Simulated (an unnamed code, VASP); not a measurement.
# Cross-check of Au (Au wire along [110], 4 atoms a period) between VASP and the unnamed code, part 2 of 2

Aim: how closely do two programs agree when they are given the same cell, functional and k mesh? Of the first pair: The structure shown is the start of the unnamed-code relaxation below; VASP solves that cell, so the two are compared at the walk's first step.

VASP 6.6.1 and the unnamed code.

So far: Set-up; the unnamed code: relaxation, PBE; VASP: single point, PBE, start cell, pair 1.

**3. VASP: single point, PBE, start cell, pair 1 (continued)**

Level of this step: PBE; plane waves and PAW (Au) (VASP).

Numbers of over 12 decimals in the logs are rounded to 6 here.

Parts of OUTCAR (step 3):

```text
ion  position               nearest neighbor table
   1  0.383  0.697  0.000-   2 2.94   4 2.94   4 2.94
   2  0.383  0.434  0.000-   1 2.94   3 2.94   4 2.94   3 2.94   4 2.94
   3  0.617  0.303  0.500-   4 2.94   2 2.94   2 2.94
   4  0.617  0.566  0.500-   3 2.94   1 2.94   1 2.94   2 2.94   2 2.94

  LATTYP: Found a simple orthorhombic cell.
 ALAT       =     2.9415640000
 B/A-ratio  =     3.0188022426
 C/A-ratio  =     3.8115777865

 Subroutine GETGRP returns: Found  4 space group operations
 (whereof  2 operations were pure point group operations)

The static configuration has the point symmetry C_1h.
 The point group associated with its full space group is C_2h.

 Found     15 irreducible k-points:

   k-points           NKPTS =     15   k-points in BZ     NKDIM =     15   number of bands    NBANDS=     28

   dimension x,y,z NGX =    60 NGY =   80 NGZ =   20
   dimension x,y,z NGXF=   120 NGYF=  160 NGZF=   40

   ENCUT  =  400.0 eV  29.40 Ry    5.42 a.u.  14.48 18.28  4.80*2*pi/ulx,y,z

   NELECT =      44.0000    total number of electrons

 k-points in reciprocal lattice and weights: Automatic mesh
   0.00000000  0.00000000  0.00000000       0.036
   0.00000000  0.00000000  0.03571429       0.071
   0.00000000  0.00000000  0.07142857       0.071
   0.00000000  0.00000000  0.10714286       0.071
   0.00000000  0.00000000  0.14285714       0.071
   0.00000000  0.00000000  0.17857143       0.071
   0.00000000  0.00000000  0.21428571       0.071
   0.00000000  0.00000000  0.25000000       0.071
   0.00000000  0.00000000  0.28571429       0.071
[...]
0.00000000  0.00000000  0.46428571       0.071
   0.00000000  0.00000000  0.50000000       0.036

 average (electrostatic) potential at core
       1 -74.1771       2 -74.3660       3 -74.1771       4 -74.3660

 E-fermi :  -1.9271

 k-point     1 :       0.0000    0.0000    0.0000
  band No.  band energies     occupation
    ...
     20      -3.4140      2.00000
     21      -3.3458      2.00000
     22      -3.2811      2.00000
     23      -2.4978      1.99998
     24      -1.9415      1.14362
     25       0.3725      0.00000
     26       0.6463      0.00000
     27       0.8890      0.00000
     28       2.7430      0.00000

 k-point     2 :       0.0000    0.0000    0.0357
  band No.  band energies     occupation
    ...
     20      -3.4334      2.00000
     21      -3.3507      2.00000
     22      -3.3046      2.00000
     23      -2.4681      1.99996
     24      -1.9164      0.89324
     25       0.4155      0.00000
     26       0.6881      0.00000
     27       0.9361      0.00000
     28       2.7704      0.00000

 k-point     3 :       0.0000    0.0000    0.0714
  band No.  band energies     occupation
    ...
     19      -3.5325      2.00000
     20      -3.4879      2.00000
     21      -3.3684      2.00000
     22      -3.3470      2.00000
     23      -2.3841      1.99979
     24      -1.8442      0.32029
     25       0.5405      0.00000
     26       0.8099      0.00000
     27       1.0732      0.00000
     28       2.8514      0.00000

  Total       -2.0847259     -3.2658108     -8.3971325      1.1805165      0.0000000      0.0000000
  in kB      -11.4047348    -17.8659967    -45.9374869      6.4581524      0.0000000      0.0000000
  external PRESSURE =     -25.0694061 kB  Pullay stress =       0.0000000 kB

  energy-cutoff  :      400.00
  volume of cell :      292.87
      direct lattice vectors                 reciprocal lattice vectors
     8.880000000  0.000000000  0.000000000     0.112612613  0.000000000  0.000000000
     0.000000000 11.212000000  0.000000000     0.000000000  0.089190153  0.000000000
     0.000000000  0.000000000  2.941564000     0.000000000  0.000000000  0.339955208

 POSITION                                       TOTAL-FORCE (eV/Angst)
 -----------------------------------------------------------------------------------
      3.40000      7.81235      0.00000         0.459985     -0.702682      0.000000
      3.40000      4.87078      0.00000         0.585598      0.135027      0.000000
      5.48000      3.40000      1.47078        -0.459985      0.702682      0.000000
      5.48000      6.34156      1.47078        -0.585598     -0.135027      0.000000
 -----------------------------------------------------------------------------------
    total drift:                               -0.000000     -0.000001      0.000000

  FREE ENERGIE OF THE ION-ELECTRON SYSTEM (eV)
  ---------------------------------------------------
  free  energy   TOTEN  =        -9.3404020654 eV

  energy  without entropy=       -9.3174258935  energy(sigma->0) =       -9.32891398

 total charge
# of ion       s       p       d       tot
------------------------------------------
    1        0.543   0.122   8.834   9.499
    2        0.516   0.174   8.816   9.506
    3        0.543   0.122   8.834   9.499
    4        0.516   0.174   8.816   9.506
--------------------------------------------------
tot          2.118   0.594  35.299  38.011

[... 3 further parts left out ...]
```

**4. Differences**

Known differences besides the potentials themselves: the data sets hold 76 valence electrons in the unnamed code (on its default PAW (the set named soft_2) files) and 44 in VASP; the cutoff is 420 eV in the unnamed code and 400 eV in VASP. Total energies have different zeros and are not compared.

Forces (eV/Å; atoms numbered as in POSCAR):

```tsv
atom	unnamed code x, y, z	VASP x, y, z
Au1	0.459, -0.701, 0.000	0.460, -0.703, 0.000
Au2	0.582, 0.134, 0.000	0.586, 0.135, 0.000
Au3	-0.459, 0.701, 0.000	-0.460, 0.703, 0.000
Au4	-0.582, -0.134, 0.000	-0.586, -0.135, 0.000
```

The forces differ by 1.8 meV/Å r.m.s., which is 0.4 % of the r.m.s. force of 0.422 eV/Å (both taken over all components).

**5. The unnamed code: relaxation, PBE**

This run makes the geometry at which the two programs are then compared. The cell compared in this pair holds 269.22 Å³, against 292.87 Å³ for the pair before.

The structure compared here is the end of the unnamed-code relaxation.

This is the run of step 2 again, met here at its other cell.

**6. VASP: single point, PBE, cell relaxed in part, pair 2**

The same cell, functional, mesh and smearing now go to VASP, with its own data sets.

INCAR reads:

```
SYSTEM = Au
PREC = Accurate
ENCUT = 500
EDIFF = 1E-06
NELM = 120
ISMEAR = -1
SIGMA = 0.05
LREAL = .FALSE.
ALGO = Normal
GGA = PE
NBANDS = 28
LASPH = .TRUE.
LORBIT = 11
LWAVE = .FALSE.
LCHARG = .FALSE.
ISIF = 2
GGA_COMPAT = .FALSE.
```

POSCAR reads:

```
Au
1.0
    8.8800000000      0.0000000000      0.0000000000
    0.0000000000     11.2120000000      0.0000000000
    0.0000000000      0.0000000000      2.7040281169
Au
4
Direct
    0.3869506348      0.6814614480      0.0000000000
    0.3720697600      0.4311103034      0.0000000000
    0.6130493652      0.3185694400      0.5000000000
    0.6279302400      0.5689205846      0.5000000000
```

KPOINTS reads:

```
Automatic mesh
0
Gamma
1 1 28
0 0 0
```

PAW data sets: Au (PBE family, release 64).

Started as:

```bash
> mpirun -np 1 vasp_std
```

Log:

```text
[... set-up lines as in an earlier step ...]
 entering main loop
       N       E                     dE             d eps       ncg     rms          rms(c)
DAV:   1     0.276194694110E+03    0.27619E+03   -0.17359E+04   840   0.123E+03
DAV:   2     0.843905339488E+01   -0.26776E+03   -0.24904E+03  1088   0.233E+02
DAV:   3    -0.101098071881E+02   -0.18549E+02   -0.17918E+02   992   0.590E+01
DAV:   4    -0.105337925655E+02   -0.42399E+00   -0.42251E+00   916   0.882E+00
[...]
DAV:  15    -0.984374567447E+01   -0.23803E-05   -0.36112E-07   584   0.216E-03    0.453E-04
DAV:  16    -0.984374668019E+01   -0.10057E-05   -0.11330E-07   636   0.109E-03    0.300E-04
DAV:  17    -0.984374708012E+01   -0.39992E-06   -0.70398E-08   560   0.806E-04
   1 F= -.98437471E+01 E0= -.98352262E+01  d E =-.170418E-01
```

Hardware: 1 MPI rank of Intel Xeon Platinum 8488C (Sapphire Rapids), shared host.

From OUTCAR (step 6):

```text
  Total        0.1247401      0.0014070     -0.1201166      0.0127627      0.0000000      0.0000000
  in kB        0.7423512      0.0083735     -0.7148359      0.0759529      0.0000000      0.0000000
  external PRESSURE =       0.0119629 kB  Pullay stress =       0.0000000 kB

 POSITION                                       TOTAL-FORCE (eV/Angst)
 -----------------------------------------------------------------------------------
      3.43612      7.64055      0.00000         0.002843     -0.004176      0.000000
      3.30398      4.83361      0.00000         0.002821     -0.002773      0.000000
      5.44388      3.57180      1.35201        -0.002843      0.004176      0.000000
      5.57602      6.37874      1.35201        -0.002821      0.002773      0.000000
 -----------------------------------------------------------------------------------
    total drift:                                0.000000     -0.000001      0.000000

  FREE ENERGIE OF THE ION-ELECTRON SYSTEM (eV)
  ---------------------------------------------------
  free  energy   TOTEN  =        -9.8437470801 eV

  energy  without entropy=       -9.8267052685  energy(sigma->0) =       -9.83522617

[... 1 part as in an earlier step ...]

[... 2 further parts left out ...]
[key lines of the parts left out:]
E-fermi :  -1.6050
```

**7. Differences**

What differs besides the data sets and the points named for the pairs above, as far as they apply: the data sets hold 76 valence electrons in the unnamed code (on its default PAW (the set named soft_2) files) and 44 in VASP; the cutoff is 420 eV in the unnamed code and 500 eV in VASP; the unnamed code's pressure holds a Pulay correction, VASP's none. Total energies have different zeros and are not compared.

Compared:

```tsv
quantity	unnamed code	VASP	difference
pressure (GPa)	0.05	0.00	+0.05
```

The largest component of a force difference here is 6 meV/Å.

**8. Results**

* r.m.s. force difference (single point, PBE, start cell, pair 1): 0.43 % of the r.m.s. force
* difference in pressure (single point, PBE, cell relaxed in part, pair 2): 0.051 GPa

**Reading.** The r.m.s. force difference is 0.43 % of the r.m.s. force (single point, PBE, start cell, pair 1), within the 3 % picked in this series as the mark of a large difference. The data sets hold unlike numbers of valence electrons (76 in the unnamed code and 44 in VASP), so part of the differences may come from the potentials. How closely two codes agree says nothing of how well the functional describes the real material.

[Lines on the potential files, build, host, timing and source positions are cut from VASP's logs without a mark.]

[Logs are printed without paths, hosts, clocks, repeated set-up lines and the standing remarks that a program may print on its own settings, such as how far it seeks lower states.]

[Hosts, paths, dates, database ids (printed as entryN), source tags and the programs' standing remarks are cut or masked in the printed files.]

[VASP runs that did not converge can be left out without a line of their own.]
